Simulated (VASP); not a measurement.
A convergence study with VASP on CsCl (CsCl type): a few settings are varied, all else stays as given below, so the limit is that of these other settings. The cell's lengths are 1 % over those of the tabulated start and one atom is moved, so it is off equilibrium.

```
CsCl
1.0
    4.16120     0.00000     0.00000
    0.00000     4.16120     0.00000
    0.00000     0.00000     4.16120
Cs Cl
1 1
Direct
  0.00000   0.00000   0.00000
  0.51456   0.50000   0.50000
```

Level of theory: PBE GGA, VASP's PBE PAW potentials (set 64) (plane waves; VASP). The last row used: 550 eV cut-off, 5×5×5 Γ-centred mesh, Gaussian smearing of 0.050 eV, potentials Cs_sv Cl.

```json
[
 {"setting": "ALGO = Normal, EDIFF = 1E-2", "E (eV/atom)": "-3.2675", "pressure (GPa)": "0.77", "largest force (eV/Å)": "0.042", "electronic steps": "8"},
 {"setting": "ALGO = Normal, EDIFF = 1E-3", "E (eV/atom)": "-3.2677", "pressure (GPa)": "0.44", "largest force (eV/Å)": "0.043", "electronic steps": "9"},
 {"setting": "ALGO = Normal, EDIFF = 1E-4", "E (eV/atom)": "-3.2678", "pressure (GPa)": "0.55", "largest force (eV/Å)": "0.044", "electronic steps": "11"},
 {"setting": "ALGO = Normal, EDIFF = 1E-5", "E (eV/atom)": "-3.2678", "pressure (GPa)": "0.55", "largest force (eV/Å)": "0.044", "electronic steps": "12"},
 {"setting": "ALGO = Normal, EDIFF = 1E-6", "E (eV/atom)": "-3.2678", "pressure (GPa)": "0.55", "largest force (eV/Å)": "0.044", "electronic steps": "12"},
 {"setting": "ALGO = Normal, EDIFF = 1E-7", "E (eV/atom)": "-3.2678", "pressure (GPa)": "0.56", "largest force (eV/Å)": "0.044", "electronic steps": "14"},
 {"setting": "ALGO = Normal, EDIFF = 1E-8", "E (eV/atom)": "-3.2678", "pressure (GPa)": "0.56", "largest force (eV/Å)": "0.044", "electronic steps": "15"},
 {"setting": "ALGO = Normal, EDIFF = 1E-9", "E (eV/atom)": "-3.2678", "pressure (GPa)": "0.56", "largest force (eV/Å)": "0.044", "electronic steps": "18"},
 {"setting": "ALGO = Fast, EDIFF = 1E-2", "E (eV/atom)": "-3.2682", "pressure (GPa)": "-0.30", "largest force (eV/Å)": "0.043", "electronic steps": "10"},
 {"setting": "ALGO = Fast, EDIFF = 1E-3", "E (eV/atom)": "-3.2678", "pressure (GPa)": "0.24", "largest force (eV/Å)": "0.044", "electronic steps": "11"},
 {"setting": "ALGO = Fast, EDIFF = 1E-4", "E (eV/atom)": "-3.2678", "pressure (GPa)": "0.42", "largest force (eV/Å)": "0.044", "electronic steps": "12"},
 {"setting": "ALGO = Fast, EDIFF = 1E-5", "E (eV/atom)": "-3.2678", "pressure (GPa)": "0.58", "largest force (eV/Å)": "0.044", "electronic steps": "14"},
 {"setting": "ALGO = Fast, EDIFF = 1E-6", "E (eV/atom)": "-3.2678", "pressure (GPa)": "0.58", "largest force (eV/Å)": "0.044", "electronic steps": "15"},
 {"setting": "ALGO = Fast, EDIFF = 1E-7", "E (eV/atom)": "-3.2678", "pressure (GPa)": "0.55", "largest force (eV/Å)": "0.044", "electronic steps": "17"},
 {"setting": "ALGO = Fast, EDIFF = 1E-8", "E (eV/atom)": "-3.2678", "pressure (GPa)": "0.55", "largest force (eV/Å)": "0.044", "electronic steps": "18"},
 {"setting": "ALGO = Fast, EDIFF = 1E-9", "E (eV/atom)": "-3.2678", "pressure (GPa)": "0.56", "largest force (eV/Å)": "0.044", "electronic steps": "23"},
 {"setting": "ALGO = All, EDIFF = 1E-2", "E (eV/atom)": "-3.2677", "pressure (GPa)": "0.58", "largest force (eV/Å)": "0.046", "electronic steps": "10"},
 {"setting": "ALGO = All, EDIFF = 1E-3", "E (eV/atom)": "-3.2678", "pressure (GPa)": "0.56", "largest force (eV/Å)": "0.044", "electronic steps": "11"},
 {"setting": "ALGO = All, EDIFF = 1E-4", "E (eV/atom)": "-3.2678", "pressure (GPa)": "0.55", "largest force (eV/Å)": "0.044", "electronic steps": "12"},
 {"setting": "ALGO = All, EDIFF = 1E-5", "E (eV/atom)": "-3.2678", "pressure (GPa)": "0.56", "largest force (eV/Å)": "0.044", "electronic steps": "13"},
 {"setting": "ALGO = All, EDIFF = 1E-6", "E (eV/atom)": "-3.2678", "pressure (GPa)": "0.56", "largest force (eV/Å)": "0.044", "electronic steps": "15"},
 {"setting": "ALGO = All, EDIFF = 1E-7", "E (eV/atom)": "-3.2678", "pressure (GPa)": "0.56", "largest force (eV/Å)": "0.044", "electronic steps": "16"},
 {"setting": "ALGO = All, EDIFF = 1E-8", "E (eV/atom)": "-3.2678", "pressure (GPa)": "0.56", "largest force (eV/Å)": "0.044", "electronic steps": "18"},
 {"setting": "ALGO = All, EDIFF = 1E-9", "E (eV/atom)": "-3.2678", "pressure (GPa)": "0.56", "largest force (eV/Å)": "0.044", "electronic steps": "19"}
]
```

Left out are rungs that failed or repeat a setting and relaxations that didn't move; long series are thinned to 24 rows.

The compound is CsCl in the CsCl type structure. The cell was not relaxed at this level, it is distorted from the ideal structure.
